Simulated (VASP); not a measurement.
These are PBE0 hybrid, VASP's PBE PAW potentials (set 64) (plane waves; VASP) values and carry that method's errors.

VASP input:

**INCAR**
```
# general
SYSTEM   = Li2Se
PREC     = Accurate
ENCUT    = 400
LREAL    = .FALSE.
LASPH    = .TRUE.
ISYM     = 3

# electronic loop
EDIFF    = 1E-6
NELM     = 100
ALGO     = Normal
LMAXMIX  = 4

# smearing
ISMEAR   = -1
SIGMA    = 0.01

# functional
GGA      = PE
LHFCALC  = .TRUE.
AEXX     = 0.25
HFRCUT   = -1
PRECFOCK = Fast

# ions
ISIF     = 2

# output
LWAVE    = .FALSE.
LCHARG   = .FALSE.
```

**POSCAR**
```
Li2Se
2.9760450
  0.0000000000   1.0000000000   1.0000000000
  1.0000000000   0.0000000000   1.0000000000
  1.0000000000   1.0000000000   0.0000000000
Li Se
2 1
Direct
  0.7486750000   0.7570230000   0.7291080000
  0.2520070000   0.2403190000   0.2605800000
 -0.0006820000   0.0026570000   0.0103110000
```

KPOINTS:
```
Automatic mesh
0
G
6 6 6
0 0 0
```

POTCAR, in this order: Li_sv Se (PBE.64 set). Program: vasp_std.

The run wrote:

**OUTCAR**
```
 ion  position               nearest neighbor table
   1  0.749  0.757  0.729-   3 2.47   3 2.58   3 2.60   3 2.67
   2  0.252  0.240  0.261-   3 2.55   3 2.57   3 2.58   3 2.62
   3  0.999  0.003  0.010-   1 2.47   2 2.55   2 2.57   2 2.58   1 2.58   1 2.60   2 2.62   1 2.67
  LATTYP: Found a face centered cubic cell.
 ALAT       =     5.9520900000
 Subroutine PRICEL returns:
 Original cell was already a primitive cell.
 Subroutine GETGRP returns: Found  1 space group operations
The static configuration has the point symmetry C_1 .
The dynamic configuration has the point symmetry C_1 .
 Subroutine INISYM returns: Found  1 space group operations
 Subroutine IBZKPT returns following result:
 Found    112 irreducible k-points:

 Following reciprocal coordinates:
            Coordinates               Weight
  0.000000  0.000000  0.000000      1.000000
  0.166667  0.000000  0.000000      2.000000
  0.000000  0.166667  0.000000      2.000000
  0.000000  0.000000  0.166667      2.000000
  0.166667  0.166667  0.166667      2.000000
  0.333333  0.000000  0.000000      2.000000
  0.000000  0.333333  0.000000      2.000000
  0.000000  0.000000  0.333333      2.000000
  0.333333  0.333333  0.333333      2.000000
  0.500000  0.000000  0.000000      1.000000
  0.000000  0.500000  0.000000      1.000000
  0.000000  0.000000  0.500000      1.000000
  0.500000  0.500000  0.500000      1.000000
  0.166667  0.166667  0.000000      2.000000
  0.000000  0.166667  0.166667      2.000000
  0.166667  0.000000  0.166667      2.000000
  0.333333  0.166667  0.000000      2.000000
  0.000000  0.333333  0.166667      2.000000
  0.166667  0.000000  0.333333      2.000000
  0.166667  0.166667 -0.166667      2.000000
  0.333333  0.166667  0.333333      2.000000
  0.166667  0.333333  0.000000      2.000000
  0.166667 -0.166667 -0.166667      2.000000
  0.333333  0.333333  0.166667      2.000000
  0.000000  0.166667  0.333333      2.000000
 -0.166667  0.166667 -0.166667      2.000000
  0.166667  0.333333  0.333333      2.000000
  0.333333  0.000000  0.166667      2.000000
  0.500000  0.166667  0.000000      2.000000
  0.000000  0.500000  0.166667      2.000000
  0.166667  0.000000  0.500000      2.000000
  0.166667  0.166667 -0.333333      2.000000
  0.500000  0.333333  0.500000      2.000000
  0.166667  0.500000  0.000000      2.000000
  0.333333 -0.166667 -0.166667      2.000000
  0.500000  0.500000  0.333333      2.000000
  0.000000  0.166667  0.500000      2.000000
 -0.166667  0.333333 -0.166667      2.000000
  0.333333  0.500000  0.500000      2.000000
  0.500000  0.000000  0.166667      2.000000
 Subroutine IBZKPT_HF returns following result:
   k-points           NKPTS =    112   k-points in BZ     NKDIM =    216   number of bands    NBANDS=     10
   number of dos      NEDOS =    301   number of ions     NIONS =      3
   total plane-waves  NPLWV =  21952
   dimension x,y,z NGX =    28 NGY =   28 NGZ =   28
   dimension x,y,z NGXF=    56 NGYF=   56 NGZF=   56
   ions per type =               2   1
   PREC   = accura    normal or accurate (medium, high low for compatibility)
   ISTART =      0    job   : 0-new  1-cont  2-samecut
   ICHARG =      2    charge: 1-file 2-atom 10-const
   ISPIN  =      1    spin polarized calculation?
   LNONCOLLINEAR =      F non collinear calculations
   LSORBIT =      F    spin-orbit coupling
   INIWAV =      1    electr: 0-lowe 1-rand  2-diag
   ENCUT  =  400.0 eV  29.40 Ry    5.42 a.u.   6.86  6.86  6.86*2*pi/ulx,y,z
   NELM   =    100;   NELMIN=  2; NELMDL= -5     # of ELM steps
   EDIFF  = 0.1E-05   stopping-criterion for ELM
   LREAL  =      F    real-space projection
...
```

### OSZICAR
```
       N       E                     dE             d eps       ncg     rms          rms(c)
DAV:   1    -0.542502235091E+03   -0.54250E+03   -0.51332E+03  2240   0.999E+02
DAV:   2    -0.582613662768E+03   -0.40111E+02   -0.38422E+02  2698   0.172E+02
DAV:   3    -0.588520868945E+03   -0.59072E+01   -0.58934E+01  4220   0.522E+01
DAV:   4    -0.588701893025E+03   -0.18102E+00   -0.18093E+00  3048   0.109E+01
DAV:   5    -0.137539447504E+02    0.57495E+03   -0.25770E+00  2314   0.110E+01    0.385E+00
DAV:   6    -0.134826367320E+02    0.27131E+00   -0.96866E-01  2550   0.512E+00    0.305E+00
DAV:   7    -0.134822812299E+02    0.35550E-03   -0.22262E-01  2728   0.270E+00    0.207E+00
DAV:   8    -0.134857946350E+02   -0.35134E-02   -0.28422E-02  3316   0.102E+00    0.125E+00
DAV:   9    -0.134852346949E+02    0.55994E-03   -0.17745E-03  2974   0.353E-01    0.650E-01
DAV:  10    -0.134853439438E+02   -0.10925E-03   -0.74968E-04  2710   0.202E-01    0.315E-01
DAV:  11    -0.134856904404E+02   -0.34650E-03   -0.28937E-04  2726   0.125E-01    0.154E-01
DAV:  12    -0.134859490165E+02   -0.25858E-03   -0.97921E-05  2718   0.779E-02    0.840E-02
DAV:  13    -0.134861071438E+02   -0.15813E-03   -0.45819E-05  2642   0.519E-02    0.528E-02
DAV:  14    -0.134861985187E+02   -0.91375E-04   -0.25846E-05  2694   0.366E-02    0.361E-02
DAV:  15    -0.134862494268E+02   -0.50908E-04   -0.14066E-05  2620   0.256E-02    0.257E-02
DAV:  16    -0.134862769276E+02   -0.27501E-04   -0.73386E-06  2664   0.178E-02    0.185E-02
DAV:  17    -0.134862914420E+02   -0.14514E-04   -0.37673E-06  2606   0.125E-02    0.133E-02
DAV:  18    -0.134862989821E+02   -0.75401E-05   -0.19449E-06  2626   0.876E-03    0.949E-03
DAV:  19    -0.134863028549E+02   -0.38728E-05   -0.10044E-06  2466   0.619E-03    0.668E-03
DAV:  20    -0.134863048265E+02   -0.19716E-05   -0.51962E-07  2386   0.439E-03    0.467E-03
DAV:  21    -0.134863058214E+02   -0.99491E-06   -0.26764E-07  2188   0.313E-03
   1 F= -.13486306E+02 E0= -.13486306E+02  d E =-.924010E-16
```

**OUTCAR**
```
------------------------ aborting loop because EDIFF is reached ----------------------------------------
  FORCE on cell =-STRESS in cart. coord.  units (eV):
  Direction    XX          YY          ZZ          XY          YZ          ZX
  --------------------------------------------------------------------------------------
  Total       -0.4638135     -0.4331575     -0.4477113      0.0898142     -0.0714227     -0.1496327
  in kB      -14.0963127    -13.1646071    -13.6069309      2.7296515     -2.1706927     -4.5476656
  external PRESSURE =     -13.6226169 kB  Pullay stress =       0.0000000 kB
  volume of cell :       52.72
      direct lattice vectors                 reciprocal lattice vectors
     0.000000000  2.976045000  2.976045000    -0.168008212  0.168008212  0.168008212
     2.976045000  0.000000000  2.976045000     0.168008212 -0.168008212  0.168008212
     2.976045000  2.976045000  0.000000000     0.168008212  0.168008212 -0.168008212
 POSITION                                       TOTAL-FORCE (eV/Angst)
 -----------------------------------------------------------------------------------
      4.42279      4.39795      4.48103         0.185273      0.252515     -0.096203
      1.49070      1.52548      1.46518         0.035838     -0.079672      0.076983
      0.03859      3.00470      2.98192        -0.221111     -0.172843      0.019220
 -----------------------------------------------------------------------------------
    total drift:                               -0.000168      0.000252      0.000582
  FREE ENERGIE OF THE ION-ELECTRON SYSTEM (eV)
  ---------------------------------------------------
  free  energy   TOTEN  =       -13.4863058214 eV

  energy  without entropy=      -13.4863058214  energy(sigma->0) =      -13.48630582

  exchange ACFDT corr.  =         0.00000000  see jH, gK, PRB 81, 115126
```
(Selected blocks of OUTCAR.)

At this cut-off the stress carries a Pulay error, which pulls relaxed volumes low.

The structure comes from a computed database's Li2Se entry; how it stands against other phases isn't given here. The cell was not relaxed at this level, atoms are displaced from their ideal sites.
